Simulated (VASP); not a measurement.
# GdN (Fm-3m) in VASP: single point with LDA

Aim: the single point of GdN with LDA.

All numbers are computed with VASP 6.6.1; they aren't measurements. Logs are shortened: lines on timing, memory, paths and dates and some standing lists are left out, and cuts for length are marked.

## (1) Starting point

It takes space group Fm-3m (No. 225, cubic). The conventional cell has a = 4.999 Å, b = 4.999 Å, c = 4.999 Å, α = 90.00°, β = 90.00°, γ = 90.00°. Around Gd (site symmetry m-3m) lie 6 N at 2.50 Å. N (site symmetry m-3m) has 6 Gd at 2.50 Å as nearest neighbours.

The cell comes from a database or a generator and needn't be the stable form of this composition.

## (2) Single point, LDA, collinear spin, typed start

INCAR

```
SYSTEM = GdN
ALGO = Normal
EDIFF = 1E-7
ENCUT = 520
GGA = CA
ISIF = 2
ISMEAR = 0
ISPIN = 2
LASPH = .TRUE.
LCHARG = .TRUE.
LELF = .TRUE.
LMAXMIX = 6
LORBIT = 11
LREAL = .FALSE.
LVHAR = .TRUE.
LWAVE = .FALSE.
MAGMOM = 7 0
NBANDS = 22
NELM = 150
PREC = Accurate
SIGMA = 0.05
```

KPOINTS

```
k-points
0
G
  7 7 7
  0 0 0
```

POSCAR

```
GdN
1.0
    0.0000000000      2.4994985700      2.4994985700
    2.4994985700      0.0000000000      2.4994985700
    2.4994985700      2.4994985700      0.0000000000
Gd N
1 1
Direct
    0.5000000000      0.5000000000      0.5000000000
    0.0000000000      0.0000000000      0.0000000000
```

Potentials or basis: VASP PAW PBE potentials, release 64 (Gd, N).

Started as:

```sh
$ cat potpaw_PBE.64/Gd/POTCAR potpaw_PBE.64/N/POTCAR > POTCAR
$ mpirun -np 1 vasp_std > vasp.out
```

OUTCAR:

```text
SYSTEM = GdN
   EDIFF = 1E-7
   ENCUT = 520
   GGA = CA
   ISIF = 2
   ISMEAR = 0
   ISPIN = 2
   LASPH = .TRUE.
   LORBIT = 11
   LREAL = .FALSE.
   NELM = 150
   PREC = Accurate

 ion  position               nearest neighbor table
   1  0.500  0.500  0.500-   2 2.50   2 2.50   2 2.50   2 2.50   2 2.50   2 2.50
   2  0.000  0.000  0.000-   1 2.50   1 2.50   1 2.50   1 2.50   1 2.50   1 2.50

  LATTYP: Found a face centered cubic cell.
 ALAT       =     4.9989971400

  Lattice vectors:

 A1 = (   0.0000000000,   2.4994985700,   2.4994985700)
 A2 = (   2.4994985700,   0.0000000000,   2.4994985700)
 A3 = (   2.4994985700,   2.4994985700,   0.0000000000)

Analysis of symmetry for initial positions (statically):
=====================================================================
 Subroutine PRICEL returns:
 Original cell was already a primitive cell.

 Routine SETGRP: Setting up the symmetry group for a
 face centered cubic supercell.

 Subroutine GETGRP returns: Found 48 space group operations
 (whereof 48 operations were pure point group operations)
 out of a pool of 48 trial point group operations.

The static configuration has the point symmetry O_h .

Analysis of symmetry for dynamics (positions and initial velocities):
=====================================================================
 Subroutine PRICEL returns:
 Original cell was already a primitive cell.

 Routine SETGRP: Setting up the symmetry group for a
 face centered cubic supercell.

 Subroutine GETGRP returns: Found 48 space group operations
 (whereof 48 operations were pure point group operations)
 out of a pool of 48 trial point group operations.

The dynamic configuration has the point symmetry O_h .

Analysis of structural, dynamic, and magnetic symmetry:
=====================================================================
 Subroutine PRICEL returns:
 Original cell was already a primitive cell.

 Routine SETGRP: Setting up the symmetry group for a
 face centered cubic supercell.

 Subroutine GETGRP returns: Found 48 space group operations
 (whereof 48 operations were pure point group operations)
 out of a pool of 48 trial point group operations.

The overall configuration has the point symmetry O_h .

 Subroutine INISYM returns: Found 48 space group operations
 (whereof 48 operations are pure point group operations),
 and found     1 'primitive' translations

----------------------------------------------------------------------------------------

                                     Primitive cell

  volume of cell :      31.2312

  direct lattice vectors                    reciprocal lattice vectors
     0.000000000  2.499498570  2.499498570    -0.200040122  0.200040122  0.200040122
     2.499498570  0.000000000  2.499498570     0.200040122 -0.200040122  0.200040122
     2.499498570  2.499498570  0.000000000     0.200040122  0.200040122 -0.200040122

  length of vectors
     3.534824777  3.534824777  3.534824777     0.346479656  0.346479656  0.346479656

  position of ions in fractional coordinates (direct lattice)
     0.500000000  0.500000000  0.500000000
     0.000000000  0.000000000  0.000000000

  ion indices of the primitive-cell ions
   primitive index   ion index
                 1           1
                 2           2

----------------------------------------------------------------------------------------

 KPOINTS: k-points

Automatic generation of k-mesh.
 Grid dimensions read from file:
 generate k-points for:    7    7    7

 Generating k-lattice:

  Cartesian coordinates                     Fractional coordinates (reciprocal lattice)
    -0.028577160  0.028577160  0.028577160     0.142857143  0.000000000  0.000000000
     0.028577160 -0.028577160  0.028577160     0.000000000  0.142857143  0.000000000
     0.028577160  0.028577160 -0.028577160     0.000000000  0.000000000  0.142857143

  Length of vectors
     0.049497094  0.049497094  0.049497094

  Shift w.r.t. Gamma in fractional coordinates (k-lattice)
     0.000000000  0.000000000  0.000000000

 Subroutine IBZKPT returns following result:
 ===========================================

 Found     20 irreducible k-points:

 Following reciprocal coordinates:
            Coordinates               Weight
  0.000000  0.000000  0.000000      1.000000
  0.142857  0.000000  0.000000      8.000000
  0.285714  0.000000  0.000000      8.000000
  0.428571  0.000000  0.000000      8.000000
  0.142857  0.142857  0.000000      6.000000
  0.285714  0.142857  0.000000     24.000000
[... 12 lines left out ...]
 -0.428571  0.428571  0.142857     24.000000
 -0.285714  0.428571  0.142857     24.000000
   k-points           NKPTS =     20   k-points in BZ     NKDIM =     20   number of bands    NBANDS=     22
   number of dos      NEDOS =    301   number of ions     NIONS =      2
   total plane-waves  NPLWV =  21952
   dimension x,y,z NGX =    28 NGY =   28 NGZ =   28
   dimension x,y,z NGXF=    56 NGYF=   56 NGZF=   56
   ions per type =               1   1
   NGX,Y,Z   is equivalent  to a cutoff of  13.17, 13.17, 13.17 a.u.
   NGXF,Y,Z  is equivalent  to a cutoff of  26.34, 26.34, 26.34 a.u.
 SYSTEM =  GdN
   PREC   = accura    normal or accurate (medium, high low for compatibility)
   ISTART =      0    job   : 0-new  1-cont  2-samecut
   ICHARG =      2    charge: 1-file 2-atom 10-const
   ISPIN  =      2    spin polarized calculation?
   LNONCOLLINEAR =      F non collinear calculations
   LSORBIT =      F    spin-orbit coupling
   LASPH  =      T    aspherical Exc in radial PAW
   ENCUT  =  520.0 eV  38.22 Ry    6.18 a.u.   6.57  6.57  6.57*2*pi/ulx,y,z
   NELM   =    150;   NELMIN=  2; NELMDL= -5     # of ELM steps
   EDIFF  = 0.1E-06   stopping-criterion for ELM
   LREAL  =      F    real-space projection
   EDIFFG = 0.1E-05   stopping-criterion for IOM
   NSW    =      0    number of steps for IOM
   IBRION =     -1    ionic relax: 0-MD 1-quasi-New 2-CG
   NFREE  =      0    steps in history (QN), initial steepest desc. (CG)
   ISIF   =      2    stress and relaxation
   ISYM   =      2    0-nonsym 1-usesym 2-fastsym
   POTIM  = 0.5000    time-step for ionic-motion
   TEBEG  =    0.0;   TEEND  =   0.0 temperature during run
   PSTRESS=    0.0 pullay stress
   NELECT =      23.0000    total number of electrons
   NUPDOWN=      -1.0000    fix difference up-down
   EMIN   =  10.00;   EMAX   =-10.00  energy-range for DOS
   EFERMI =   0.00;   METHOD = LEGACY
   ISMEAR =     0;   SIGMA  =   0.05  broadening in eV -4-tet -1-fermi 0-gaus
   EFERMI_NEDOS =   21; number of points for ismear=-14 and -15
   IALGO  =     38    algorithm
   IMIX   =      4    mixing-type and parameters
     AMIX     =   0.40;   BMIX     =  1.00
     AMIX_MAG =   1.60;   BMIX_MAG =  1.00
  volume/ion in A,a.u.               =      15.62       105.38
  Fermi-wavevector in a.u.,A,eV,Ry     =   1.478386  2.793745 29.737242  2.185626
  Thomas-Fermi vector in A             =   2.592674
   LORBIT       =     11    0 simple, 1 ext, 2 COOP (PROOUT), +10 PAW based schemes
   GGA     = CA    functional components
   LHFCALC =     F    Hartree Fock is set to
   AEXX    =    0.0000 exact exchange contribution
   IVDW    =     0    specifies the selected vdW correction
   LEPSILON=     F    determine dielectric tensor
   LRPA    =     F    only Hartree local field effects (RPA)
 spin polarized calculation
 Gauss-broadening in eV      SIGMA  =   0.05
  energy-cutoff  :      520.00
  volume of cell :       31.23
 maximum number of plane-waves:       869
 NGX is ok and might be reduce to    28
   NGX = 13   NGY = 13   NGZ = 13

 number of electron      23.0000005 magnetization       6.9999203

 Free energy of the ion-electron system (eV)
  ---------------------------------------------------
  ext. energy  EPLUGINS =         0.00000000
  ---------------------------------------------------
  free energy    TOTEN  =       -24.25215489 eV

  energy without entropy =      -24.25174852  energy(sigma->0) =      -24.25195170

 E-fermi :   3.3757     XC(G=0): -11.9231

 val. band max:        3.3513537328   @ k =   0.1429   0.1429   0.0000
 cond. band min:       3.6966430143   @ k =   0.4286   0.4286   0.0000
 fundamental gap:      0.3452892815
 Fermi energy:         3.3757421335

 spin component 1

 k-point     1 :       0.0000    0.0000    0.0000
  band No.  band energies     occupation
      1     -39.8647      1.00000
      2     -17.0433      1.00000
      3     -17.0433      1.00000
      4     -17.0433      1.00000
      5      -9.3006      1.00000
      6       0.0364      1.00000
[... 14 lines left out ...]
     21       8.0825      0.00000
     22      14.1930      0.00000

 k-point     2 :       0.1429    0.0000    0.0000
  band No.  band energies     occupation
      1     -39.8473      1.00000
      2     -17.2917      1.00000
      3     -17.0612      1.00000
      4     -17.0612      1.00000
      5      -8.9549      1.00000
      6      -0.0309      1.00000
[... 14 lines left out ...]
     21       9.1350      0.00000
     22      15.3986      0.00000

 k-point     3 :       0.2857    0.0000    0.0000
  band No.  band energies     occupation
      1     -39.8080      1.00000
      2     -17.7930      1.00000
      3     -17.1010      1.00000
      4     -17.1010      1.00000
      5      -8.2151      1.00000
      6      -0.2824      1.00000
[... 14 lines left out ...]
     21      11.1799      0.00000
     22      17.3209      0.00000
[... 376 lines left out ...]
 k-point    19 :      -0.4286    0.4286    0.1429
  band No.  band energies     occupation
      1     -39.7464      1.00000
      2     -17.8540      1.00000
      3     -17.4803      1.00000
      4     -17.3947      1.00000
      5      -8.5431      1.00000
      6       0.0860      1.00000
[... 14 lines left out ...]
     21      14.0654      0.00000
     22      15.1151      0.00000

 k-point    20 :      -0.2857    0.4286    0.1429
  band No.  band energies     occupation
      1     -39.7437      1.00000
      2     -17.7106      1.00000
      3     -17.7101      1.00000
      4     -17.3704      1.00000
      5      -8.3601      1.00000
      6       0.0180      1.00000
[... 14 lines left out ...]
     21      14.7429      0.00000
     22      16.2809      0.00000
 Fermi energy:         3.3757421335

 spin component 2

 k-point     1 :       0.0000    0.0000    0.0000
  band No.  band energies     occupation
      1     -37.0479      1.00000
      2     -14.9217      1.00000
      3     -14.9217      1.00000
      4     -14.9217      1.00000
      5      -9.2452      1.00000
      6       2.6363      1.00000
[... 14 lines left out ...]
     21       8.9868      0.00000
     22      14.8748      0.00000

 k-point     2 :       0.1429    0.0000    0.0000
  band No.  band energies     occupation
      1     -37.0258      1.00000
      2     -15.2669      1.00000
      3     -14.9420      1.00000
      4     -14.9420      1.00000
      5      -8.8303      1.00000
      6       1.8628      1.00000
[... 14 lines left out ...]
     21      10.0143      0.00000
     22      16.0841      0.00000

 k-point     3 :       0.2857    0.0000    0.0000
  band No.  band energies     occupation
      1     -36.9757      1.00000
      2     -15.9214      1.00000
      3     -14.9872      1.00000
      4     -14.9872      1.00000
      5      -8.0030      1.00000
      6       0.4834      1.00000
[... 14 lines left out ...]
     21      12.0401      0.00000
     22      18.2304      0.00000
[... 376 lines left out ...]
 k-point    19 :      -0.4286    0.4286    0.1429
  band No.  band energies     occupation
      1     -36.8975      1.00000
      2     -15.9361      1.00000
      3     -15.4602      1.00000
      4     -15.3724      1.00000
      5      -8.4779      1.00000
      6       1.5415      1.00000
[... 14 lines left out ...]
     21      14.9459      0.00000
     22      15.8863      0.00000

 k-point    20 :      -0.2857    0.4286    0.1429
  band No.  band energies     occupation
      1     -36.8939      1.00000
      2     -15.7787      1.00000
      3     -15.7444      1.00000
      4     -15.3372      1.00000
      5      -8.2579      1.00000
      6       1.0145      1.00000
[... 14 lines left out ...]
     21      15.4285      0.00000
     22      17.1745      0.00000

------------------------ aborting loop because EDIFF is reached ----------------------------------------

  FORCE on cell =-STRESS in cart. coord.  units (eV):
  Direction    XX          YY          ZZ          XY          YZ          ZX
  --------------------------------------------------------------------------------------
  -------------------------------------------------------------------------------------
  Total       -1.9483932     -1.9483932     -1.9483932      0.0000000      0.0000000      0.0000000
  in kB      -99.9536193    -99.9536193    -99.9536193      0.0000000      0.0000000      0.0000000
  external PRESSURE =     -99.9536193 kB  Pullay stress =       0.0000000 kB

 VOLUME and BASIS-vectors are now :
 -----------------------------------------------------------------------------
  energy-cutoff  :      520.00
  volume of cell :       31.23
      direct lattice vectors                 reciprocal lattice vectors
     0.000000000  2.499498570  2.499498570    -0.200040122  0.200040122  0.200040122
     2.499498570  0.000000000  2.499498570     0.200040122 -0.200040122  0.200040122
     2.499498570  2.499498570  0.000000000     0.200040122  0.200040122 -0.200040122

 POSITION                                       TOTAL-FORCE (eV/Angst)
 -----------------------------------------------------------------------------------
      2.49950      2.49950      2.49950        -0.000000      0.000000      0.000000
      0.00000      0.00000      0.00000         0.000000     -0.000000     -0.000000
 -----------------------------------------------------------------------------------
    total drift:                                0.000000      0.000000      0.000000

  FREE ENERGIE OF THE ION-ELECTRON SYSTEM (eV)
  ---------------------------------------------------
  free  energy   TOTEN  =       -24.2521548854 eV

  energy  without entropy=      -24.2517485209  energy(sigma->0) =      -24.25195170

 total charge

# of ion       s       p       d       f       tot
--------------------------------------------------
    1        2.029   5.627   0.534   7.007  15.197
    2        1.233   2.365   0.000   0.000   3.598
--------------------------------------------------
tot          3.262   7.992   0.534   7.007  18.795

 magnetization (x)

# of ion       s       p       d       f       tot
--------------------------------------------------
    1       -0.003  -0.058   0.080   6.789   6.808
    2       -0.006  -0.056   0.000   0.000  -0.062
--------------------------------------------------
tot         -0.009  -0.114   0.080   6.789   6.746
```

It took 81 s on 1 thread of Intel Xeon 6975P-C, shared host; peak memory 0.18 GiB.

Results:

| Item | Value |
| --- | --- |
| Free energy | -24.2522 eV |
| Pressure | -10.0 GPa |
| Band gap on the k mesh | none (metal or under the smearing width) |
| Net moment | 7.00 μB per cell |
| Site moments | Gd +6.81; N -0.06 μB |
| Valence electrons inside the program's atomic spheres | Gd 15.20; N 3.60 |

Levels at points of the mesh, in eV from the Fermi level:
Spin up:
| k point | band 12 | band 13 | band 14 | band 15 | band 16 | band 17 | band 18 | band 19 |
| --- | --- | --- | --- | --- | --- | --- | --- | --- |
| (0.00, 0.00, 0.00) | -2.92 | 0.39 | 0.39 | 0.39 | 2.59 | 2.59 | 2.59 | 3.38 |
Spin down:
| k point | band 4 | band 5 | band 6 | band 7 | band 8 | band 9 | band 10 | band 11 | band 12 | band 13 |
| --- | --- | --- | --- | --- | --- | --- | --- | --- | --- | --- |
| (0.00, 0.00, 0.00) | -18.30 | -12.62 | -0.74 | -0.74 | -0.74 | 1.51 | 2.02 | 2.02 | 2.02 | 2.70 |

Caveat: the PAW data sets were made with another functional, which shifts forces and pressure a little; spin-orbit coupling is left out, which moves the levels of the heavy elements; a cell with one magnetic atom can't hold antiferromagnetic order, which such compounds often take; without U or exact exchange the f levels are misplaced, which can shift volumes. The state reached can hang on the start; a lower one may exist.
